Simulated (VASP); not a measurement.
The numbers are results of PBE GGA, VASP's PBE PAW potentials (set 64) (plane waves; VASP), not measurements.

Input for VASP

### KPOINTS
```
Regular mesh
0
G
5 5 2
0 0 0
```

### INCAR
```
ALGO = Normal
EDIFF = 1E-6
ENCUT = 400
GGA = PE
ISIF = 2
ISMEAR = 0
LASPH = .TRUE.
LCHARG = .FALSE.
LMAXMIX = 4
LREAL = .FALSE.
LWAVE = .FALSE.
NELM = 100
PREC = Accurate
SIGMA = 0.05
SYSTEM = Te
```

POSCAR:
```
Te
26.0403160
  0.1835791854   0.0000000000   0.0000000000
 -0.0917895927   0.1589842458   0.0000000000
  0.0000000000   0.0000000000   0.5000000000
Te
4
Cartesian
  0.0000000000   0.0000000000   0.1250000000
  0.0000000000   0.0000000000   0.3750000000
 -0.0000000918   0.1059895502   0.1250000000
  0.0917896845   0.0529946956   0.3750000000
```

POTCAR, in this order: Te (PBE.64 set). Program: vasp_std.

The cell is a hypothetical graphite-like stack of flat Te layers, not tellurium's stable structure of helical chains, and is held at the geometry given. Unless said otherwise, spin-orbit coupling is left out, though it shifts the bands of the heavy elements here.

### Question
Predict the energy per atom (σ→0), band gap (on the k-mesh).

### Answer

| Property | Result |
|---|---|
| energy per atom (σ→0) | -2.500 eV/atom |
| band gap (on the k-mesh) | none (metal, semimetal or under 0.01 eV) |

### OSZICAR
```
...
DAV:   6    -0.100153803281E+02    0.17357E+00   -0.55792E-01   352   0.184E+00    0.113E+01
DAV:   7    -0.100136569430E+02    0.17234E-02   -0.26730E-02   424   0.967E-01    0.129E+00
DAV:   8    -0.100114971761E+02    0.21598E-02   -0.28729E-03   352   0.287E-01    0.106E-01
DAV:   9    -0.100115949326E+02   -0.97756E-04   -0.87367E-04   408   0.145E-01    0.120E-01
DAV:  10    -0.100115035555E+02    0.91377E-04   -0.10560E-04   384   0.540E-02    0.534E-02
DAV:  11    -0.100114987255E+02    0.48300E-05   -0.34743E-05   376   0.311E-02    0.461E-02
DAV:  12    -0.100114977897E+02    0.93577E-06   -0.14836E-06   296   0.766E-03
   1 F= -.10011498E+02 E0= -.10001863E+02  d E =-.192694E-01
```

The cell is a generated, unrelaxed crystal with two flat honeycomb layers, evenly spaced along c.
